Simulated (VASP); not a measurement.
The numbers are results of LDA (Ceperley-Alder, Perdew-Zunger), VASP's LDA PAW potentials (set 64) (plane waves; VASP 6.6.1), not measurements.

The input files of a VASP run:

KPOINTS_OPT:
```
k-points along high-symmetry lines
15
Line-mode
Reciprocal
  0.000000   0.000000   0.000000 ! GAMMA
  0.500000   0.500000   0.000000 ! S

  0.000000   0.000000   0.000000 ! GAMMA
  0.000000   0.000000   0.500000 ! Z

  0.000000   0.000000   0.000000 ! GAMMA
  0.500000   0.000000   0.000000 ! X

  0.000000   0.000000   0.000000 ! GAMMA
  0.000000   0.500000   0.000000 ! Y

  0.000000   0.000000   0.000000 ! GAMMA
  0.500000   0.000000   0.500000 ! U

  0.000000   0.000000   0.000000 ! GAMMA
  0.000000   0.500000   0.500000 ! T

  0.500000   0.500000   0.000000 ! S
  0.500000   0.500000   0.500000 ! R

  0.000000   0.000000   0.500000 ! Z
  0.500000   0.500000   0.500000 ! R
```

**POSCAR**
```
GaN
1
    3.0622501199     0.0000000000     0.0000000000
    0.0000000000     3.0622501199     0.0000000000
    0.0000000000     0.0000000000     4.6019847743
Ga N
2 2
Direct
  0.0000000000   0.0000000000   0.0000000000
  0.5000000000   0.5000000000   0.5000000000
  0.5000000000   0.0000000000   0.2500000000
  0.0000000000   0.5000000000   0.7500000000
```

File KPOINTS:
```
Automatic mesh
0
Gamma
7 7 5
0 0 0
```

### INCAR
```
ALGO = Normal
EDIFF = 1E-6
ENCUT = 520
ISIF = 2
ISMEAR = 0
LASPH = T
LCHARG = F
LMAXMIX = 4
LORBIT = 11
LREAL = F
LWAVE = T
NELM = 100
PREC = Accurate
SIGMA = 0.05
SYSTEM = GaN
```

POTCAR, in this order: Ga_d N (LDA.64 set). Program: vasp_std.

Output of the run:

File OUTCAR:
```
 ion  position               nearest neighbor table
   1  0.000  0.000  0.000-   3 1.92   4 1.92   4 1.92   3 1.92
   2  0.500  0.500  0.500-   3 1.92   4 1.92   3 1.92   4 1.92
   3  0.500  0.000  0.250-   1 1.92   2 1.92   2 1.92   1 1.92
   4  0.000  0.500  0.750-   1 1.92   2 1.92   1 1.92   2 1.92
  LATTYP: Found a simple tetragonal cell.
 ALAT       =     3.0622501199
 C/A-ratio  =     1.5028115255
 Subroutine PRICEL returns following result:
  LATTYP: Found a body centered tetragonal cell.
 ALAT       =     3.0622501199
 C/A-ratio  =     1.5028115255
 Subroutine GETGRP returns: Found  8 space group operations
The static configuration has the point symmetry D_2d.
The dynamic configuration has the point symmetry D_2d.
 Subroutine INISYM returns: Found  8 space group operations
 Subroutine IBZKPT returns following result:
 Found     30 irreducible k-points:

 Following reciprocal coordinates:
            Coordinates               Weight
  0.000000  0.000000  0.000000      1.000000
  0.142857  0.000000  0.000000      4.000000
  0.285714  0.000000  0.000000      4.000000
  0.428571  0.000000  0.000000      4.000000
...
```

OSZICAR:
```
       N       E                     dE             d eps       ncg     rms          rms(c)
DAV:   1     0.265377841838E+03    0.26538E+03   -0.18810E+04  1432   0.306E+03
DAV:   2     0.127754195365E+01   -0.26410E+03   -0.25585E+03  1448   0.528E+02
DAV:   3    -0.308653188492E+02   -0.32143E+02   -0.31862E+02  1482   0.151E+02
DAV:   4    -0.320568958532E+02   -0.11916E+01   -0.11884E+01  1850   0.304E+01
DAV:   5    -0.320736105763E+02   -0.16715E-01   -0.16708E-01  1434   0.333E+00    0.109E+01
DAV:   6    -0.278225337697E+02    0.42511E+01   -0.15348E+01  2408   0.612E+01    0.320E+00
DAV:   7    -0.278762019992E+02   -0.53668E-01   -0.16401E+00  1392   0.980E+00    0.260E+00
DAV:   8    -0.278389200424E+02    0.37282E-01   -0.32799E-01  2326   0.813E+00    0.984E-01
DAV:   9    -0.278143506724E+02    0.24569E-01   -0.12254E-01  2266   0.598E+00    0.284E-01
DAV:  10    -0.278153589025E+02   -0.10082E-02   -0.59972E-03  1672   0.869E-01    0.103E-01
DAV:  11    -0.278149868661E+02    0.37204E-03   -0.19541E-03  2158   0.862E-01    0.911E-03
DAV:  12    -0.278150106032E+02   -0.23737E-04   -0.23368E-04  1380   0.118E-01    0.155E-02
DAV:  13    -0.278150043036E+02    0.62996E-05   -0.25771E-05  1900   0.706E-02    0.592E-04
DAV:  14    -0.278150048626E+02   -0.55895E-06   -0.56572E-06  1404   0.175E-02
   1 F= -.27815005E+02 E0= -.27815005E+02  d E =-.825412E-11
       N       E                     dE             ncg
       N       E                     dE             ncg
       N       E                     dE             ncg
       N       E                     dE             ncg
```

File OUTCAR:
```
------------------------ aborting loop because EDIFF is reached ----------------------------------------
  FORCE on cell =-STRESS in cart. coord.  units (eV):
  Direction    XX          YY          ZZ          XY          YZ          ZX
  --------------------------------------------------------------------------------------
  Total        2.4496260      2.4496260      0.0444498      0.0000000      0.0000000     -0.0000000
  in kB       90.9460544     90.9460544      1.6502673      0.0000000      0.0000000     -0.0000000
  external PRESSURE =      61.1807920 kB  Pullay stress =       0.0000000 kB
  volume of cell :       43.15
      direct lattice vectors                 reciprocal lattice vectors
     3.062250120  0.000000000  0.000000000     0.326557257  0.000000000  0.000000000
     0.000000000  3.062250120  0.000000000     0.000000000  0.326557257  0.000000000
     0.000000000  0.000000000  4.601984774     0.000000000  0.000000000  0.217297546
  FREE ENERGIE OF THE ION-ELECTRON SYSTEM (eV)
  ---------------------------------------------------
  free  energy   TOTEN  =       -27.8150048626 eV

  energy  without entropy=      -27.8150048626  energy(sigma->0) =      -27.81500486

 total charge

# of ion       s       p       d       tot
------------------------------------------
    1        0.809   0.980  10.213  12.002
    2        0.809   0.980  10.213  12.002
    3        1.209   2.531   0.000   3.740
    4        1.209   2.531   0.000   3.740
--------------------------------------------------
tot          4.037   7.022  20.426  31.485
```
(Selected blocks of OUTCAR.)

OUTCAR:
```
 val. band max:        5.8132478123   @ k =   0.0000   0.0000   0.0000

 cond. band min:       7.8235400322   @ k =   0.0000   0.0000   0.0000


 Fermi energy:         6.0202768461

 k-point     1 :       0.0000    0.0000    0.0000
  band No.  band energies     occupation
      1     -10.6200      2.00000
      2      -9.3705      2.00000
      3      -7.9753      2.00000
      4      -7.9000      2.00000
      5      -7.9000      2.00000
      6      -7.8170      2.00000
      7      -7.5583      2.00000
      8      -7.5583      2.00000
      9      -7.5536      2.00000
     10      -7.5430      2.00000
     11      -7.4729      2.00000
     12      -5.9434      2.00000
     13      -1.2105      2.00000
     14       3.0974      2.00000
     15       3.0974      2.00000
     16       5.4811      2.00000
     17       5.8132      2.00000
     18       5.8132      2.00000
     19       7.8235      0.00000
     20       9.2950      0.00000
     21      13.2006      0.00000
     22      16.1562      0.00000

 k-point     2 :       0.1429    0.0000    0.0000
  band No.  band energies     occupation
      1     -10.4450      2.00000
      2      -9.3709      2.00000
      3      -7.9434      2.00000
      4      -7.8818      2.00000
      5      -7.8594      2.00000
      6      -7.7971      2.00000
      7      -7.6021      2.00000
      8      -7.5765      2.00000
      9      -7.5538      2.00000
     10      -7.5426      2.00000
     11      -7.4901      2.00000
     12      -5.7784      2.00000
     13      -1.0458      2.00000
     14       2.1146      2.00000
     15       3.2938      2.00000
     16       4.4748      2.00000
     17       5.1359      2.00000
     18       5.7657      2.00000
     19       8.8734      0.00000
     20      10.1083      0.00000
     21      13.7523      0.00000
     22      15.2734      0.00000

 k-point     3 :       0.2857    0.0000    0.0000
  band No.  band energies     occupation
      1     -10.0265      2.00000
...
```

The compound is GaN in the zinc blende structure, a metastable form; wurtzite is the usual one. This cell is a film held at an in-plane strain of -3 % and -3 %.
